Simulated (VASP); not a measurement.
A 63-atom supercell of GaP (zinc blende) holds Ga vacancy in charge state +1. It is run in two spin states: closed-shell without spin polarisation (0 μB), and spin-polarised with the total moment held at 2 μB. Each energy is a single point on a PBE geometry, not relaxed with the hybrid. An open-shell state with zero total moment was not tried. Level of theory of the energies: HSE06 screened hybrid, VASP's PBE PAW potentials (set 64) (plane waves; VASP). Settings: PREC = Normal, LREAL = Auto, ISYM = 0, NELECT = 252.0, EDIFF = 1E-5, 400 eV cut-off, 1×1×1 Γ-centred mesh, Gaussian smearing of 0.050 eV, potentials Ga P.

The cell is charged, with a uniform compensating background. The supercell is sampled at Γ alone, which is coarse: total energies, pressure and levels can be off, energies of defects by several tenths of an eV.

Q: Which spin state lies lower, and by how much?

A: The state with 2 μB lies lower, by 0.52 eV.

The cell is a supercell with a defect, built from GaP (zinc blende). The cell's shape comes from a PBE relaxation.
